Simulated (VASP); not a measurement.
Computed with PBEsol GGA, VASP's PBE PAW potentials (set 64) (plane waves; VASP 6.6.1).

VASP ran on this input.

File POSCAR:
```
K2S
1.0
  0.0000000000   3.2064132251   3.2064132251
  3.2064132251   0.0000000000   3.2064132251
  3.2064132251   3.2064132251   0.0000000000
K S
2 1
Cartesian
  1.6032066125   1.6032066125   1.6032066125
  4.8096198376   4.8096198376   4.8096198376
  0.0000000000   0.0000000000   0.0000000000
```

**KPOINTS**
```
Automatic mesh
0
Gamma
6 6 6
0 0 0
```

**INCAR**
```
SYSTEM = K2S
PREC = Accurate; ENCUT = 480; LREAL = F
LASPH = T
EDIFF = 1E-7; NELM = 100; ALGO = Normal
ISMEAR = 0; SIGMA = 0.05
GGA = PS
IBRION = 2; NSW = 40; ISIF = 3
EDIFFG = -0.01; PSTRESS = 200
LWAVE = F; LCHARG = F
```

POTCAR, in this order: K_sv S (PBE.64 set). Program: vasp_std.

Q: Predict the energy per atom (σ→0), band gap (on the k-mesh).

A: 
```yaml
energy per atom (σ→0): -2.808 eV/atom
band gap (on the k-mesh): 3.11 eV
```

**OSZICAR**
```
...
DAV:   9    -0.842138168529E+01    0.26721E-01   -0.16334E-01   608   0.216E+00    0.336E-01
DAV:  10    -0.842355040817E+01   -0.21687E-02   -0.90832E-03   744   0.547E-01    0.410E-01
DAV:  11    -0.842368463707E+01   -0.13423E-03   -0.13402E-03   592   0.232E-01    0.567E-02
DAV:  12    -0.842365291824E+01    0.31719E-04   -0.29474E-04   792   0.894E-02    0.205E-02
DAV:  13    -0.842366476587E+01   -0.11848E-04   -0.28491E-05   616   0.326E-02    0.275E-02
DAV:  14    -0.842366441217E+01    0.35370E-06   -0.23229E-06   776   0.128E-02    0.132E-02
DAV:  15    -0.842366431483E+01    0.97342E-07   -0.34285E-07   632   0.366E-03
   1 F= -.19351182E+00 E0= -.19351182E+00  d E =-.193512E+00
```

The compound is K2S in the antifluorite structure. It was relaxed first under an external pressure of 20 GPa. Symmetry holds it in this structure, though real K2S turns into denser phases under such pressure. With PSTRESS set, F and E0 in the last line of OSZICAR are enthalpies, which include the pV term; the energy per atom leaves it out.
